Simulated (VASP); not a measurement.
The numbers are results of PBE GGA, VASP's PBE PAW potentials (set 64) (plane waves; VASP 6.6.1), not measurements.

The input files of a VASP run:

**KPOINTS**
```
Automatic mesh
0
Gamma
6 6 6
0 0 0
```

File POSCAR:
```
TlBr
1
    4.0430014927    -0.0000000000    -0.0000000000
    0.0000000000     4.0430014927     0.0000000000
    0.0000000000     0.0000000000     4.0430014927
Tl Br
1 1
Direct
  0.0000000000   0.0000000000   0.0000000000
  0.5000000000   0.5000000000   0.5000000000
```

**INCAR**
```
ENCUT = 400   # plane-wave cut-off (eV)
GGA = PE
IBRION = 2   # conjugate gradients
LASPH = T   # aspherical one-centre terms
ISMEAR = 0   # Gaussian
EDIFFG = -0.01
NSW = 60   # most ionic steps
LMAXMIX = 4   # l cut-off of mixed one-centre charges
ALGO = Normal   # blocked Davidson
SIGMA = 0.05   # width (eV)
NELM = 100   # most electronic steps
ISIF = 3
EDIFF = 1E-6   # SCF stop (eV)
PREC = Accurate
LREAL = F
SYSTEM = TlBr
LWAVE = F
LCHARG = F
```

POTCAR, in this order: Tl_d Br (PBE.64 set). Program: vasp_std.

The resulting files:

**OSZICAR**
```
       N       E                     dE             d eps       ncg     rms          rms(c)
DAV:   1     0.861841218292E+02    0.86184E+02   -0.85928E+03   576   0.997E+02
DAV:   2    -0.242307631574E+01   -0.88607E+02   -0.86441E+02   692   0.223E+02
DAV:   3    -0.582701381545E+01   -0.34039E+01   -0.33987E+01   632   0.399E+01
DAV:   4    -0.584376896206E+01   -0.16755E-01   -0.16754E-01   650   0.352E+00
DAV:   5    -0.584392273418E+01   -0.15377E-03   -0.15377E-03   662   0.325E-01    0.259E+00
DAV:   6    -0.557320188007E+01    0.27072E+00   -0.46940E-01   628   0.370E+00    0.151E+00
DAV:   7    -0.554409456038E+01    0.29107E-01   -0.15298E-01   572   0.186E+00    0.838E-01
DAV:   8    -0.554484219555E+01   -0.74764E-03   -0.18844E-02   602   0.987E-01    0.137E-01
DAV:   9    -0.554464221007E+01    0.19999E-03   -0.16284E-03   646   0.227E-01    0.808E-02
DAV:  10    -0.554480081599E+01   -0.15861E-03   -0.36900E-04   578   0.108E-01    0.229E-02
DAV:  11    -0.554479662503E+01    0.41910E-05   -0.41960E-05   614   0.463E-02    0.528E-03
DAV:  12    -0.554479745469E+01   -0.82967E-06   -0.33388E-06   564   0.117E-02
   1 F= -.55447975E+01 E0= -.55447975E+01  d E =-.554480E+01
       N       E                     dE             d eps       ncg     rms          rms(c)
DAV:   1    -0.554569107905E+01   -0.89445E-03   -0.16389E-02   560   0.106E+00    0.167E-01
DAV:   2    -0.554495949181E+01    0.73159E-03   -0.14664E-03   572   0.295E-01    0.536E-02
DAV:   3    -0.554484889548E+01    0.11060E-03   -0.40629E-04   560   0.159E-01    0.390E-02
DAV:   4    -0.554484319634E+01    0.56991E-05   -0.94504E-06   566   0.216E-02    0.350E-03
DAV:   5    -0.554484291199E+01    0.28435E-06   -0.23376E-06   298   0.118E-02
   2 F= -.55448429E+01 E0= -.55448429E+01  d E =-.454573E-04
```

### OUTCAR
```
------------------------ aborting loop because EDIFF is reached ----------------------------------------
  FORCE on cell =-STRESS in cart. coord.  units (eV):
  Direction    XX          YY          ZZ          XY          YZ          ZX
  --------------------------------------------------------------------------------------
  Total        0.0088485      0.0088485      0.0088485     -0.0000000      0.0000000      0.0000000
  in kB        0.2140622      0.2140622      0.2140622     -0.0000000      0.0000000      0.0000000
  external PRESSURE =       0.2140622 kB  Pullay stress =       0.0000000 kB
  volume of cell :       66.23
      direct lattice vectors                 reciprocal lattice vectors
     4.045880561  0.000000000 -0.000000000     0.247164983  0.000000000 -0.000000000
    -0.000000000  4.045880561  0.000000000     0.000000000  0.247164983  0.000000000
     0.000000000  0.000000000  4.045880561     0.000000000 -0.000000000  0.247164983
  FREE ENERGIE OF THE ION-ELECTRON SYSTEM (eV)
  ---------------------------------------------------
  free  energy   TOTEN  =        -5.5448429120 eV

  energy  without entropy=       -5.5448429120  energy(sigma->0) =       -5.54484291

 reached required accuracy - stopping structural energy minimisation
```
(Selected blocks of OUTCAR.)

**CONTCAR**
```
TlBr
   1.00000000000000
     4.0458805607272055    0.0000000000000000   -0.0000000000000000
    -0.0000000000000000    4.0458805607272055    0.0000000000000000
     0.0000000000000000    0.0000000000000000    4.0458805607272055
  Tl              Br
     1     1
Direct
     0.0000000000000000    0.0000000000000000    0.0000000000000000
     0.5000000000000000    0.5000000000000000    0.5000000000000000
```

The structure comes from a computed database's TlBr entry (Pm-3m); how it stands against other phases isn't given here. This run relaxes it. Symmetry was kept, so distortions that lower it aren't found. The start is the result of an earlier pass.
